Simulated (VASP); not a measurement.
# Sr3Ta2RhO9 in VASP: further runs

One crystal, Sr3Ta2RhO9, is run at these levels: PBE; tasks: single point.

All numbers are computed with VASP 6.6.1; they aren't measurements. Logs are shortened: lines on timing, memory, paths and dates and some standing lists are left out, and cuts for length are marked.

## (1) Starting point

The cell holds a amorphous, 15 atoms: a = 5.796 Å, b = 6.158 Å, c = 5.852 Å, α = 97.34°, β = 107.61°, γ = 86.52°.

The cell was built by a generator and needn't be a form met in nature.

## (2) Single point, PBE

INCAR reads:

```
SYSTEM = Sr3Ta2RhO9
PREC = Accurate ; ENCUT = 520
EDIFF = 1E-6 ; ISMEAR = -1
SIGMA = 0.1 ; LREAL = Auto
LASPH = .True. ; NELM = 100
ALGO = Fast ; ISIF = 2
LWAVE = .False. ; LCHARG = .True.
GGA = PE ; LELF = .True.
LVHAR = .True. ; NBANDS = 74
```

KPOINTS reads:

```
Automatic mesh
0
Gamma
  3 3 3
  0 0 0
```

POSCAR reads:

```
Sr3Ta2RhO9
1.0
    5.7663250000     -0.5699250000      0.1331920000
    0.9730860000      6.0781310000      0.1665380000
   -1.9651950000     -0.5933780000      5.4800490000
Sr Rh Ta O
3 1 2 9
Direct
    0.4561773699      0.4283307142      0.2513748478
    0.8291477614      0.2279829993      0.9225392544
    0.2355184476      0.3228576946      0.7014913101
    0.4984377184      0.8296536465      0.7989956339
    0.9654262576      0.7381393213      0.8002486291
    0.1665446579      0.8441757227      0.3669341729
    1.0057775913      0.2948957099      0.3411062801
    0.6236246342      0.7507685203      0.1042154367
    0.6902823959      0.5856386437      0.6642177504
    1.0559739314      0.6170892555      0.5361833279
    0.3865447420      0.0220135308      0.4867683197
    0.6050131697      0.5253700586     -0.0011613022
    0.1983633312      0.0978311930      0.9522203141
    0.1803454208      0.6471032450      0.0300313286
    1.0269772054      1.0302364803      0.6052875310
```

Potentials or basis: VASP PAW PBE potentials, release 64 (Sr_sv, Rh_pv, Ta_pv, O).

The run is started by

```
cat potpaw_PBE.64/Sr_sv/POTCAR potpaw_PBE.64/Rh_pv/POTCAR potpaw_PBE.64/Ta_pv/POTCAR potpaw_PBE.64/O/POTCAR > POTCAR
mpirun -np 1 vasp_std > vasp.out
```

OUTCAR:

```text
SYSTEM = Sr3Ta2RhO9
   PREC = Accurate
   ENCUT = 520
   EDIFF = 1E-6
   ISMEAR = -1
   LREAL = Auto
   LASPH = .True.
   NELM = 100
   ISIF = 2
   GGA = PE

 ion  position               nearest neighbor table
   1  0.456  0.428  0.251-  12 2.08  14 2.23   9 2.49   8 2.61  13 2.70   7 2.99   3 3.08   6 3.09
                            11 3.11   7 3.14  10 3.32   2 3.39   3 3.40   4 3.74   2 3.76   5 3.84
   2  0.829  0.228  0.923-  13 2.20  12 2.26   7 2.34  15 2.60   9 2.77   4 3.08   5 3.12   3 3.13
                            11 3.21  14 3.26   3 3.33   1 3.39   5 3.50   8 3.51   6 3.76   1 3.76
   3  0.236  0.323  0.701-   7 2.12  15 2.15  13 2.21  10 2.22  11 2.38  12 2.59  14 2.66   5 3.00
                             1 3.08   2 3.13   9 3.25   6 3.30   2 3.33   4 3.35   1 3.40   9 3.42
   4  0.498  0.830  0.799-   8 1.83   9 2.03  11 2.21  12 2.29  13 2.60   6 2.68   5 2.73   2 3.08
                             5 3.18   3 3.35   3 3.46   1 3.74   1 3.91   2 4.11
   5  0.965  0.738  0.800-  14 1.66   9 1.81  10 1.84  15 2.35  13 2.58   4 2.73   3 3.00   2 3.12
                             6 3.16   4 3.18   6 3.24   2 3.50   1 3.84   1 4.01   3 4.18
   6  0.167  0.844  0.367-  11 1.66  15 2.02  10 2.05  14 2.20   4 2.68   1 3.09   5 3.16   5 3.24
                             3 3.30   2 3.76   3 3.91   1 4.27
   7  0.006  0.295  0.341-   3 2.12   2 2.34   1 2.99   1 3.14
   8  0.624  0.751  0.104-  12 1.44   4 1.83   1 2.61   2 3.51
   9  0.690  0.586  0.664-   5 1.81   4 2.03   1 2.49   2 2.77   3 3.25   3 3.42
  10  0.056  0.617  0.536-   5 1.84   6 2.05   3 2.22   1 3.32
  11  0.387  0.022  0.487-   6 1.66   4 2.21   3 2.38   1 3.11   2 3.21
  12  0.605  0.525  0.999-   8 1.44   1 2.08   2 2.26   4 2.29   3 2.59
  13  0.198  0.098  0.952-   2 2.20   3 2.21   5 2.58   4 2.60   1 2.70
  14  0.180  0.647  0.030-   5 1.66   6 2.20   1 2.23   3 2.66   2 3.26
  15  0.027  0.030  0.605-   6 2.02   3 2.15   5 2.35   2 2.60

  LATTYP: Found a triclinic cell.
 ALAT       =     9.4003101721
 B/A-ratio  =     1.2579577841
 C/A-ratio  =     0.8718762897
 COS(alpha) =     0.0137469317
 COS(beta)  =     0.4813011710
 COS(gamma) =     0.8558919153

  Lattice vectors:

 A1 = (   7.7315200000,   0.0234530000,  -5.3468570000)
 A2 = (   8.7046060000,   6.1015840000,  -5.1803190000)
 A3 = (   4.7932390000,  -6.6480560000,  -0.0333460000)

Analysis of symmetry for initial positions (statically):
=====================================================================
 Subroutine PRICEL returns:
 Original cell was already a primitive cell.

 Routine SETGRP: Setting up the symmetry group for a
 triclinic supercell.

 Subroutine GETGRP returns: Found  1 space group operations
 (whereof  1 operations were pure point group operations)
 out of a pool of  2 trial point group operations.

The static configuration has the point symmetry C_1 .

Analysis of symmetry for dynamics (positions and initial velocities):
=====================================================================
 Subroutine PRICEL returns:
 Original cell was already a primitive cell.

 Routine SETGRP: Setting up the symmetry group for a
 triclinic supercell.

 Subroutine GETGRP returns: Found  1 space group operations
 (whereof  1 operations were pure point group operations)
 out of a pool of  2 trial point group operations.

The dynamic configuration has the point symmetry C_1 .

 Subroutine INISYM returns: Found  1 space group operations
 (whereof  1 operations are pure point group operations),
 and found     1 'primitive' translations

----------------------------------------------------------------------------------------

                                     Primitive cell

  volume of cell :     197.3769

  direct lattice vectors                    reciprocal lattice vectors
     5.766325000 -0.569925000  0.133192000     0.169256236 -0.028675280  0.057591863
     0.973086000  6.078131000  0.166538000     0.015423200  0.161424602  0.023009904
    -1.965195000 -0.593378000  5.480049000    -0.004582464 -0.004208724  0.180381088

  length of vectors
     5.795951917  6.157784319  5.851924972     0.181071168  0.163784104  0.180488363

  position of ions in fractional coordinates (direct lattice)
     0.456177370  0.428330714  0.251374848
     0.829147761  0.227982999  0.922539254
     0.235518448  0.322857695  0.701491310
     0.498437718  0.829653646  0.798995634
     0.965426258  0.738139321  0.800248629
     0.166544658  0.844175723  0.366934173
     0.005777591  0.294895710  0.341106280
     0.623624634  0.750768520  0.104215437
     0.690282396  0.585638644  0.664217750
     0.055973931  0.617089255  0.536183328
     0.386544742  0.022013531  0.486768320
     0.605013170  0.525370059  0.998838698
     0.198363331  0.097831193  0.952220314
     0.180345421  0.647103245  0.030031329
     0.026977205  0.030236480  0.605287531

  ion indices of the primitive-cell ions
   primitive index   ion index
[... 78 lines left out ...]
   EDIFFG = 0.1E-04   stopping-criterion for IOM
   NSW    =      0    number of steps for IOM
   IBRION =     -1    ionic relax: 0-MD 1-quasi-New 2-CG
   NFREE  =      0    steps in history (QN), initial steepest desc. (CG)
   ISIF   =      2    stress and relaxation
   ISYM   =      2    0-nonsym 1-usesym 2-fastsym
   POTIM  = 0.5000    time-step for ionic-motion
   TEBEG  =    0.0;   TEEND  =   0.0 temperature during run
   PSTRESS=    0.0 pullay stress
   NELECT =     121.0000    total number of electrons
   NUPDOWN=      -1.0000    fix difference up-down
   EMIN   =  10.00;   EMAX   =-10.00  energy-range for DOS
   EFERMI =   0.00;   METHOD = LEGACY
   ISMEAR =    -1;   SIGMA  =   0.10  broadening in eV -4-tet -1-fermi 0-gaus
   EFERMI_NEDOS =   21; number of points for ismear=-14 and -15
   IALGO  =     68    algorithm
   IMIX   =      4    mixing-type and parameters
     AMIX     =   0.40;   BMIX     =  1.00
     AMIX_MAG =   1.60;   BMIX_MAG =  1.00
  volume/ion in A,a.u.               =      13.16        88.80
  Fermi-wavevector in a.u.,A,eV,Ry     =   1.390714  2.628068 26.314830  1.934085
  Thomas-Fermi vector in A             =   2.514623
   LORBIT       =      0    0 simple, 1 ext, 2 COOP (PROOUT), +10 PAW based schemes
   GGA     = PE    functional components
   LHFCALC =     F    Hartree Fock is set to
   AEXX    =    0.0000 exact exchange contribution
   IVDW    =     0    specifies the selected vdW correction
   LEPSILON=     F    determine dielectric tensor
   LRPA    =     F    only Hartree local field effects (RPA)
 non-spin polarized calculation
 RMM-DIIS sequential band-by-band and
  energy-cutoff  :      520.00
  volume of cell :      197.38
 maximum number of plane-waves:      5336
 NGX is ok and might be reduce to    48
   NGX = 21   NGY = 23   NGZ = 21

 number of electron     121.0000007 magnetization

 Free energy of the ion-electron system (eV)
  ---------------------------------------------------
  ext. energy  EPLUGINS =         0.00000000
  ---------------------------------------------------
  free energy    TOTEN  =       -96.68769031 eV

  energy without entropy =      -96.53569466  energy(sigma->0) =      -96.61169248

 E-fermi :   5.2629     XC(G=0): -10.9129

 val. band max:        5.2496487557   @ k =   0.0000   0.3333   0.3333
 cond. band min:       5.2702099432   @ k =  -0.0000   0.3333   0.0000
 fundamental gap:      0.0205611876
 Fermi energy:         5.2628776749

 k-point     1 :       0.0000    0.0000    0.0000
  band No.  band energies     occupation
      1     -41.9959      2.00000
      2     -41.5110      2.00000
      3     -41.2184      2.00000
      4     -31.7130      2.00000
      5     -31.6129      2.00000
      6     -31.0194      2.00000
[... 64 lines left out ...]
     71       8.8486      0.00000
     72       9.1187      0.00000
[... 973 lines left out ...]
     71       8.9375      0.00000
     72       9.1648      0.00000
 [bands above 72 left out]

------------------------ aborting loop because EDIFF is reached ----------------------------------------

  FORCE on cell =-STRESS in cart. coord.  units (eV):
  Direction    XX          YY          ZZ          XY          YZ          ZX
  --------------------------------------------------------------------------------------
  -------------------------------------------------------------------------------------
  Total       39.4394111     43.8038012     53.4421632     -2.8032579    -11.1044550      6.5108955
  in kB      320.1434506    355.5707268    433.8086717    -22.7550214    -90.1387329     52.8512086
  external PRESSURE =     369.8409497 kB  Pullay stress =       0.0000000 kB

 VOLUME and BASIS-vectors are now :
 -----------------------------------------------------------------------------
  energy-cutoff  :      520.00
  volume of cell :      197.38
      direct lattice vectors                 reciprocal lattice vectors
     5.766325000 -0.569925000  0.133192000     0.169256236 -0.028675280  0.057591863
     0.973086000  6.078131000  0.166538000     0.015423200  0.161424602  0.023009904
    -1.965195000 -0.593378000  5.480049000    -0.004582464 -0.004208724  0.180381088

 POSITION                                       TOTAL-FORCE (eV/Angst)
 -----------------------------------------------------------------------------------
      2.55327      2.19430      1.50964        -0.961884     -3.909755      4.248482
      3.19001      0.36574      5.20396        -0.604082     -0.027483      0.260042
      0.29368      1.41189      3.92934         3.024272     -0.126609      0.157361
      2.11130      4.28457      4.58309        -0.092737      5.170675     -2.584034
      4.71259      3.46144      4.63692        -2.324918     10.968873     -7.998821
      1.06071      4.81836      2.17359        -9.137337     -0.211991     -1.451305
     -0.35007      1.58672      1.91916        -0.447197     -0.827658     -3.850058
      4.12178      4.14601      0.77920         0.831711     -0.857460      3.257512
      3.24495      2.77205      3.82942        -1.202357     -1.948018     -1.969882
     -0.13046      3.40069      3.04854         2.112764      1.632664     -2.123754
      1.29377     -0.37534      2.72267         8.536208      3.266946      3.270992
      2.03702      2.25577      5.64176         0.505717     -1.530436      0.140529
     -0.63227     -0.08345      5.26093         1.615644     -2.708501      4.554129
      1.61060      3.81257      0.29636         2.011823     -4.828738      8.235987
     -1.00453     -0.19076      3.32563        -3.867628     -4.062509     -4.147181
 -----------------------------------------------------------------------------------
    total drift:                               -0.008856     -0.012789      0.006521

  FREE ENERGIE OF THE ION-ELECTRON SYSTEM (eV)
  ---------------------------------------------------
  free  energy   TOTEN  =       -96.6876903090 eV

  energy  without entropy=      -96.5356946591  energy(sigma->0) =      -96.61169248
```

Wall time 5 min (1 thread of Intel Xeon 6975P-C (Granite Rapids), shared host); peak memory 0.4 GiB.

What came out:

- Free energy: -96.6877 eV
- Pressure: 37.0 GPa
- Largest force: 13.773 eV/Å
- Band gap on the k mesh: none (metal or under the smearing width)

Forces in eV/Å, atoms in the order of the input:
```
Sr  -0.962 -3.910  4.248
Sr  -0.604 -0.027  0.260
Sr   3.024 -0.127  0.157
Rh  -0.093  5.171 -2.584
Ta  -2.325 10.969 -7.999
Ta  -9.137 -0.212 -1.451
O   -0.447 -0.828 -3.850
O    0.832 -0.857  3.258
O   -1.202 -1.948 -1.970
O    2.113  1.633 -2.124
O    8.536  3.267  3.271
O    0.506 -1.530  0.141
O    1.616 -2.709  4.554
O    2.012 -4.829  8.236
O   -3.868 -4.063 -4.147
```

Stress tensor (GPa, compression positive):
```
32.01 -2.28  5.29
-2.28 35.56 -9.01
 5.29 -9.01 43.38
```

Levels at points of the mesh, in eV from the Fermi level:
| k point | band 57 | band 58 | band 59 | band 60 | band 61 | band 62 | band 63 | band 64 |
| --- | --- | --- | --- | --- | --- | --- | --- | --- |
| (0.00, 0.00, 0.00) | -1.56 | -1.36 | -0.91 | -0.54 | 0.08 | 0.25 | 0.85 | 0.97 |

Caveat: the k mesh is coarse (spacing up to 0.38 Å⁻¹), so the values aren't converged; the pressure on the cell as given is tens of GPa; an odd number of electrons without spin polarisation forces a metal; a magnetic or distorted state may lie lower.

## (3) Single point, PBE

INCAR reads:

```
SYSTEM = Sr3Ta2RhO9
ALGO = Fast ; EDIFF = 1E-6
ENCUT = 520 ; GGA = PE
ISIF = 2 ; ISMEAR = -1
LASPH = .True. ; LCHARG = .False.
LREAL = Auto ; LWAVE = .False.
NBANDS = 74 ; NELM = 100
PREC = Accurate ; SIGMA = 0.1
```

KPOINTS reads:

```
k-points
0
Gamma
  3 3 3
  0 0 0
```

POSCAR reads:

```
Sr3Ta2RhO9
1.0
    5.7663250000     -0.5699250000      0.1331920000
    0.9730860000      6.0781310000      0.1665380000
   -1.9651950000     -0.5933780000      5.4800490000
Sr Rh Ta O
3 1 2 9
Direct
    0.5235143597      0.4023684007      0.3138706327
    0.8481751511      0.2247941841      0.9427098337
    0.2690740866      0.3244867126      0.7480993539
    0.4870943157      0.8495428775      0.7526242488
    0.9495987873      0.7731486924      0.7644266322
    0.1406005891      0.8401796053      0.3522458093
    1.0411766147      0.1666242685      0.2942804584
    0.7901728425      0.7552497440      0.0837318274
    0.6972398027      0.5927212556      0.5847689726
    1.2054937208      0.6422732898      0.6008028343
    0.4777635957      0.0519870854      0.5174962643
    0.5463940822      0.4838126579     -0.0641411259
    0.3315115380      0.0831939615      1.1232723210
    0.0336991158      0.5210827540      0.1155271545
    0.9398728122      0.9599200848      0.5768414278
```

Potentials or basis: VASP PAW PBE potentials, release 64 (Sr_sv, Rh_pv, Ta_pv, O).

The run is started by

```
cat potpaw_PBE.64/Sr_sv/POTCAR potpaw_PBE.64/Rh_pv/POTCAR potpaw_PBE.64/Ta_pv/POTCAR potpaw_PBE.64/O/POTCAR > POTCAR
mpirun -np 1 vasp_std > vasp.out
```

It took 6 min on 1 thread of Intel Xeon 6975P-C (Granite Rapids), shared host; peak memory 0.4 GiB.

The run converged. Its results:

- Free energy: -97.0789 eV
- Pressure: 26.4 GPa
- Largest force: 11.204 eV/Å
- Band gap on the k mesh: none (metal or under the smearing width)

Forces in eV/Å, atoms in the order of the input:
```
Sr  -2.621 -3.910 -6.060
Sr  -0.738  0.100 -2.255
Sr  -5.479 -4.457 -3.584
Rh   0.758 -1.571  3.403
Ta  -3.104 -7.868  7.348
Ta   1.114  5.129 -3.159
O   -1.261 -2.254  3.055
O    2.400  4.258 -0.556
O    3.402  3.501  6.154
O   -2.275  0.162 -0.715
O   -1.310 -0.805  0.317
O    2.699  1.339  3.252
O   -0.654 -2.496 -4.383
O    5.297  2.122  1.397
O    1.774  6.749 -4.214
```

Stress tensor (GPa, compression positive):
```
20.75  1.39  7.54
 1.39 28.52 -1.14
 7.54 -1.14 29.85
```

Levels at points of the mesh, in eV from the Fermi level:
| k point | band 56 | band 57 | band 58 | band 59 | band 60 | band 61 | band 62 | band 63 | band 64 | band 65 |
| --- | --- | --- | --- | --- | --- | --- | --- | --- | --- | --- |
| (0.00, 0.00, 0.00) | -0.98 | -0.77 | -0.70 | -0.53 | -0.42 | -0.02 | 0.25 | 0.86 | 1.10 | 1.74 |

Caveat: the k mesh is coarse (spacing up to 0.38 Å⁻¹), so the values aren't converged; so large a pressure means that the cell lies far from this level's equilibrium, or that cutoff or potentials fall short; an odd number of electrons without spin polarisation forces a metal; a magnetic or distorted state may lie lower. Spin-orbit coupling is left out, which matters for the levels of Ta.

## (4) Single point, PBE

INCAR reads:

```
PREC     = Accurate       # precision mode
ENCUT    = 520            # plane-wave cutoff, eV
EDIFF    = 1E-6           # SCF threshold, eV
ISMEAR   = -1             # smearing method
SIGMA    = 0.1            # smearing width, eV
LREAL    = Auto         
LASPH    = T              # aspherical terms in the spheres
NELM     = 100            # most SCF steps
ALGO     = Fast           # electronic algorithm
ISIF     = 2              # what is computed and relaxed
LWAVE    = F              # write WAVECAR
LCHARG   = F              # write CHGCAR
GGA      = PE             # functional
NBANDS   = 74             # bands
```

KPOINTS reads:

```
Automatic mesh
0
Gamma
  3 3 3
```

POSCAR reads:

```
Sr3Ta2RhO9
1.0
    5.7663250000     -0.5699250000      0.1331920000
    0.9730860000      6.0781310000      0.1665380000
   -1.9651950000     -0.5933780000      5.4800490000
Sr Rh Ta O
3 1 2 9
Direct
    0.5449027037      0.3589485490      0.3219695199
    0.8511938963      0.2233744476      0.9328749522
    0.2411677658      0.3018932089      0.7460403532
    0.4947047408      0.8668562236      0.7553331703
    0.9680681381      0.7938266603      0.7633889340
    0.1221161399      0.8505840436      0.3252179938
    1.0329808672      0.1493191561      0.3722311422
    0.8902518718      0.9435417991      0.0082154391
    0.7288379450      0.5946338642      0.5576522184
    1.1826397724      0.6613378133      0.6147496066
    0.4780618183      0.0238165247      0.5121803900
    0.6234638741      0.4792652475      0.0054776379
    0.3706773213     -0.0835090180      1.0361152192
    0.1585594954      0.5501975472      0.1550238592
    0.8111054068      1.0087634268      0.5125333378
```

The run is started by

```
cat potpaw_PBE.64/Sr_sv/POTCAR potpaw_PBE.64/Rh_pv/POTCAR potpaw_PBE.64/Ta_pv/POTCAR potpaw_PBE.64/O/POTCAR > POTCAR
mpirun -np 1 vasp_std > vasp.out
```

Wall time 6 min (1 thread of Intel Xeon 6975P-C (Granite Rapids), shared host); peak memory 0.4 GiB.

It converged, with:

```yaml
Free_energy: -99.5794 eV
Pressure: 29.0 GPa
Largest_force: 13.446 eV/Å
Band_gap_on_the_k_mesh: none (metal or under the smearing width)
```

Forces on the atoms (eV/Å):
```
Sr  -2.178 -3.105 -2.823
Sr   3.006 13.051 -1.197
Sr   1.026  0.661  0.637
Rh  -1.356 -3.708  2.901
Ta  -1.491 -1.718 -6.151
Ta   1.931  0.028  1.284
O    2.580  2.236 -1.308
O   -4.569 -9.796  6.948
O    2.215  2.581  4.798
O    3.549 -2.245 -2.323
O   -2.706  1.674 -3.142
O   -1.845  0.981 -0.886
O   -1.753  1.341 -0.746
O   -0.256  1.818 -1.338
O    1.847 -3.800  3.345
```

Stress tensor (GPa, compression positive):
```
 30.18  -0.37 -11.71
 -0.37  32.87   5.37
-11.71   5.37  23.86
```

Levels at points of the mesh, in eV from the Fermi level:
| k point | band 57 | band 58 | band 59 | band 60 | band 61 | band 62 | band 63 | band 64 |
| --- | --- | --- | --- | --- | --- | --- | --- | --- |
| (0.00, 0.00, 0.00) | -1.29 | -0.99 | -0.81 | -0.57 | 0.03 | 0.35 | 1.01 | 1.43 |

Caveat: the k mesh is coarse (spacing up to 0.38 Å⁻¹), so the values aren't converged; the pressure on the cell as given is tens of GPa; an odd number of electrons without spin polarisation forces a metal; a magnetic or distorted state may lie lower.
